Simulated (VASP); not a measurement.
Here is the system:

```xyz
2
Lattice="1.3861 -2.4008 0.0000 1.3861 2.4008 0.0000 0.0000 0.0000 4.4856" Properties=species:S:1:pos:R:3 pbc="T T T"
Re     1.3861     0.8003     1.1214
Re     1.3861    -0.8003     3.3642
```

Calculation: PBE GGA, VASP's PBE PAW potentials (set 64) (plane waves; VASP). Settings: 480 eV cut-off, 18×18×10 Γ-centred mesh, first-order Methfessel-Paxton smearing of 0.10 eV, potentials Re.

Each row applies one change to this cell, which was relaxed at other settings and keeps the small stress of the first row; at a fixed cut-off the stress holds a Pulay part, so it need not integrate to ΔE exactly. Stress is in GPa, positive when the cell is compressed.

| change | ΔE (meV/atom) | σxx | σyy | σzz | largest shear component, with its sign (GPa) | largest force (eV/Å) |
|---|---|---|---|---|---|---|
| none | 0.0 | 0.22 | 0.22 | -0.32 | 0.00 | 0.000 |
| uniaxial strain of +0.5 % along z | 0.9 | -0.87 | -0.87 | -3.67 | 0.00 | 0.000 |
| uniaxial strain of -0.5 % along z | 0.7 | 1.35 | 1.35 | 3.12 | 0.00 | 0.000 |
| uniaxial strain of +1.0 % along z | 3.4 | -1.89 | -1.89 | -6.96 | 0.00 | 0.000 |
| uniaxial strain of -1.0 % along z | … | … | … | … | … | … |
| uniaxial strain of +1.5 % along z | 7.4 | -2.88 | -2.88 | -10.09 | 0.00 | 0.000 |
| uniaxial strain of -1.5 % along z | 7.1 | 3.84 | 3.84 | 10.22 | 0.00 | 0.000 |
| uniaxial strain of +2.0 % along z | 12.8 | -3.84 | -3.84 | -13.03 | 0.00 | 0.000 |
| uniaxial strain of -2.0 % along z | 12.7 | 5.21 | 5.21 | 13.82 | 0.00 | 0.000 |
| uniaxial strain of +2.5 % along z | 19.5 | -4.76 | -4.76 | -15.92 | 0.00 | 0.000 |
| uniaxial strain of -2.5 % along z | 20.1 | 6.63 | 6.63 | 17.60 | 0.00 | 0.000 |
| uniaxial strain of +3.0 % along z | … | … | … | … | … | … |
| uniaxial strain of -3.0 % along z | 29.2 | 8.11 | 8.11 | 21.52 | 0.00 | 0.000 |

### Question
Complete the blanks.

### Answer

- uniaxial strain of +3.0 % along z, ΔE (meV/atom): 27.5
- uniaxial strain of +3.0 % along z, σxx: -5.59
- uniaxial strain of +3.0 % along z, σyy: -5.59
- uniaxial strain of +3.0 % along z, σzz: -18.80
- uniaxial strain of +3.0 % along z, largest shear component, with its sign (GPa): 0.00
- uniaxial strain of +3.0 % along z, largest force (eV/Å): 0.000
- uniaxial strain of -1.0 % along z, ΔE (meV/atom): 3.1
- uniaxial strain of -1.0 % along z, σxx: 2.54
- uniaxial strain of -1.0 % along z, σyy: 2.54
- uniaxial strain of -1.0 % along z, σzz: 6.65
- uniaxial strain of -1.0 % along z, largest shear component, with its sign (GPa): 0.00
- uniaxial strain of -1.0 % along z, largest force (eV/Å): 0.000

Failed runs are left out, and for metals the shear rows, which the mesh's noise covers.

The compound is Re in the hcp structure.
